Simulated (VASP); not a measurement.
All values below come from PBE GGA, VASP's PBE PAW potentials (set 64) (plane waves; VASP 6.6.1).

The input files of a VASP run:

**INCAR**
```
# general
SYSTEM =MnSb
PREC   =Accurate
ENCUT  =400
LREAL  =.False.
LASPH  =.True.

# electronic loop
EDIFF  =1E-6
NELM   =100   # most electronic steps
ALGO   =Normal
LMAXMIX=4

# smearing
ISMEAR =0   # Gaussian
SIGMA  =0.05   # width (eV)

# functional
GGA    =PE   # PBE

# spin
ISPIN  =2
MAGMOM =3.2 -3.2 3.2 -3.2 4*0.0

# ions
ISIF   =2   # forces and stress, cell fixed

# output
LWAVE  =.False.
LCHARG =.False.
LORBIT =11   # lm-projected
```

File POSCAR:
```
MnSb
1
    2.0397070431    -3.5328763107    -0.0000000000
    2.0397070431     3.5328763107     0.0000000000
   -0.0000000000     0.0000000000    11.1922866145
Mn Sb
4 4
Direct
  0.0000000000   0.0000000000   0.2500000000
  0.0000000000   0.0000000000   0.7500000000
  0.0000000000   0.0000000000   0.0000000000
  0.0000000000   0.0000000000   0.5000000000
  0.3333330000   0.6666670000   0.1250000000
  0.3333330000   0.6666670000   0.6250000000
  0.6666670000   0.3333330000   0.3750000000
  0.6666670000   0.3333330000   0.8750000000
```

### KPOINTS
```
Automatic mesh
0
Gamma
10 10 3
0 0 0
```

POTCAR, in this order: Mn_pv Sb (PBE.64 set). Program: vasp_std.

The resulting files:

OSZICAR:
```
       N       E                     dE             d eps       ncg     rms          rms(c)
DAV:   1     0.643492285269E+03    0.64349E+03   -0.33435E+04  5784   0.142E+03
DAV:   2     0.541200085844E+01   -0.63808E+03   -0.62464E+03  5068   0.423E+02
DAV:   3    -0.536525580029E+02   -0.59065E+02   -0.57421E+02  6517   0.126E+02
DAV:   4    -0.563103454999E+02   -0.26578E+01   -0.26204E+01  5805   0.245E+01
DAV:   5    -0.563731994560E+02   -0.62854E-01   -0.62645E-01  6077   0.445E+00    0.212E+01
DAV:   6    -0.592428005901E+02   -0.28696E+01   -0.13028E+02  6414   0.701E+01    0.276E+01
DAV:   7    -0.523758429311E+02    0.68670E+01   -0.49708E+01  6264   0.476E+01    0.881E+00
DAV:   8    -0.526662547728E+02   -0.29041E+00   -0.24663E+00  5974   0.625E+00    0.374E+00
DAV:   9    -0.526217878863E+02    0.44467E-01   -0.59207E-01  6141   0.541E+00    0.158E+00
DAV:  10    -0.526267124914E+02   -0.49246E-02   -0.61067E-02  5857   0.116E+00    0.872E-01
DAV:  11    -0.526274988778E+02   -0.78639E-03   -0.40361E-03  6009   0.334E-01    0.530E-01
DAV:  12    -0.526292542065E+02   -0.17553E-02   -0.36481E-03  5892   0.333E-01    0.266E-01
DAV:  13    -0.526295859562E+02   -0.33175E-03   -0.11680E-03  6210   0.171E-01    0.150E-01
DAV:  14    -0.526295875228E+02   -0.15665E-05   -0.18211E-04  5909   0.961E-02    0.607E-02
DAV:  15    -0.526295941836E+02   -0.66609E-05   -0.38774E-05  6577   0.360E-02    0.110E-02
DAV:  16    -0.526295927194E+02    0.14642E-05   -0.27917E-06  4247   0.867E-03    0.629E-03
DAV:  17    -0.526295933555E+02   -0.63604E-06   -0.46197E-07  2810   0.416E-03
   1 F= -.52629593E+02 E0= -.52625510E+02  d E =-.816710E-02  mag=    -0.0000
```

### OUTCAR
```
------------------------ aborting loop because EDIFF is reached ----------------------------------------
  FORCE on cell =-STRESS in cart. coord.  units (eV):
  Direction    XX          YY          ZZ          XY          YZ          ZX
  --------------------------------------------------------------------------------------
  Total       -1.5056929     -1.5056930     -2.9831196      0.0000000     -0.0000000      0.0000000
  in kB      -14.9555347    -14.9555354    -29.6303099      0.0000000     -0.0000000      0.0000000
  external PRESSURE =     -19.8471267 kB  Pullay stress =       0.0000000 kB
  volume of cell :      161.30
      direct lattice vectors                 reciprocal lattice vectors
     2.039707043 -3.532876311  0.000000000     0.245133242 -0.141527740  0.000000000
     2.039707043  3.532876311  0.000000000     0.245133242  0.141527740  0.000000000
     0.000000000  0.000000000 11.192286615     0.000000000  0.000000000  0.089347247
 POSITION                                       TOTAL-FORCE (eV/Angst)
 -----------------------------------------------------------------------------------
      0.00000      0.00000      2.79807        -0.000000      0.000000      0.028894
      0.00000      0.00000      8.39421        -0.000000      0.000000      0.028894
      0.00000      0.00000      0.00000        -0.000000      0.000000     -0.028894
      0.00000      0.00000      5.59614        -0.000000      0.000000     -0.028894
      2.03971      1.17763      1.39904        -0.000000     -0.000000     -0.000000
      2.03971      1.17763      6.99518         0.000000     -0.000000     -0.000000
      2.03971     -1.17763      4.19711         0.000000     -0.000000     -0.000000
      2.03971     -1.17763      9.79325         0.000000      0.000000     -0.000000
 -----------------------------------------------------------------------------------
    total drift:                               -0.000000     -0.000007      0.000000
  FREE ENERGIE OF THE ION-ELECTRON SYSTEM (eV)
  ---------------------------------------------------
  free  energy   TOTEN  =       -52.6295933555 eV

  energy  without entropy=      -52.6214262520  energy(sigma->0) =      -52.62550980

 total charge

# of ion       s       p       d       tot
------------------------------------------
    1        0.281   6.234   5.089  11.604
    2        0.281   6.234   5.089  11.604
    3        0.281   6.234   5.089  11.604
    4        0.281   6.234   5.089  11.604
    5        1.133   1.267   0.054   2.454
    6        1.133   1.267   0.054   2.454
    7        1.119   1.300   0.051   2.471
    8        1.119   1.300   0.051   2.471
--------------------------------------------------
tot          5.627  30.072  20.566  56.265

 magnetization (x)

# of ion       s       p       d       tot
------------------------------------------
    1        0.037   0.034   2.971   3.042
    2       -0.037  -0.034  -2.971  -3.042
    3        0.037   0.034   2.971   3.042
    4       -0.037  -0.034  -2.971  -3.042
    5        0.006  -0.136   0.005  -0.125
    6       -0.006   0.136  -0.005   0.125
    7        0.000   0.000   0.000   0.000
    8        0.000   0.000   0.000   0.000
--------------------------------------------------
tot          0.000   0.000   0.000   0.000
```
(Selected blocks of OUTCAR.)

**OUTCAR**
```
 val. band max:        8.4328832908   @ k =   0.4000   0.1000   0.3333

 cond. band min:       8.4482002916   @ k =   0.1000  -0.0000   0.0000


 Fermi energy:         8.4425213832

 spin component 1

 k-point     1 :       0.0000    0.0000    0.0000
  band No.  band energies     occupation
      1     -41.2666      1.00000
      2     -41.2666      1.00000
      3     -41.2613      1.00000
      4     -41.2613      1.00000
      5     -41.0618      1.00000
      6     -41.0049      1.00000
      7     -38.0264      1.00000
      8     -38.0264      1.00000
      9     -38.0200      1.00000
     10     -38.0200      1.00000
     11     -38.0131      1.00000
     12     -37.9470      1.00000
     13      -3.5174      1.00000
     14      -2.4395      1.00000
     15      -2.3646      1.00000
     16      -0.2152      1.00000
     17       2.7534      1.00000
     18       4.7143      1.00000
     19       4.7143      1.00000
     20       5.3092      1.00000
     21       5.4487      1.00000
     22       5.4487      1.00000
     23       5.7492      1.00000
     24       5.7492      1.00000
     25       5.8175      1.00000
     26       6.2384      1.00000
     27       6.2384      1.00000
     28       6.2389      1.00000
     29       6.2389      1.00000
     30       6.6452      1.00000
     31       7.7493      1.00000
     32       7.7493      1.00000
     33       8.1311      1.00000
     34       8.4984      0.05708
     35       8.4984      0.05708
     36       8.8241      0.00000
     37       9.0030      0.00000
     38       9.0030      0.00000
     39       9.2951      0.00000
     40       9.2951      0.00000
     41      10.1994      0.00000
     42      10.6125      0.00000
     43      10.6125      0.00000

 k-point     2 :       0.1000   -0.0000    0.0000
  band No.  band energies     occupation
      1     -41.2668      1.00000
      2     -41.2666      1.00000
      3     -41.2614      1.00000
...
```

Unless said otherwise, spin-orbit coupling is left out, though it shifts the bands of the heavy elements here.

The compound is MnSb in the NiAs type structure. The run holds an antiferromagnetic order, with the Mn layers up, up, down, down along c in a doubled cell, whereas real MnSb is a ferromagnet. The cell was not relaxed in this order, so stress remains. The result is a metal: the band edges printed are only the mesh's levels on either side of the Fermi energy, not a gap.
